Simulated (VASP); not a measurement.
Enthalpies of CdSe started in several structure types, each of which keeps its space group, in meV/atom over the zinc blende form. These are PBEsol GGA, VASP's PBE PAW potentials (set 64) (plane waves; VASP) values and carry that method's errors.

Energy and stress use the plane-wave basis of the starting cell.

```json
[
 {"P (GPa)": "0", "zinc blende": "0", "wurtzite": "2", "NiAs type": "122", "rock salt": "93"},
 {"P (GPa)": "5", "zinc blende": "0", "wurtzite": "2", "NiAs type": "-35", "rock salt": "-76"},
 {"P (GPa)": "10", "zinc blende": "0", "wurtzite": "2", "NiAs type": "-175", "rock salt": "-224"},
 {"P (GPa)": "20", "zinc blende": "0", "wurtzite": "0", "NiAs type": "-419", "rock salt": "-485"},
 {"P (GPa)": "30", "zinc blende": "0", "wurtzite": "-18", "NiAs type": "-637", "rock salt": "-714"}
]
```

Problem. Which of these forms is stable at each pressure?

Solution. The zinc blende form is lowest at zero pressure; rock salt takes over from zinc blende near 3 GPa (by linear interpolation, static lattice, among these forms alone).

Structures that changed their space group on the way, and pressures that one of them lacks, are left out.
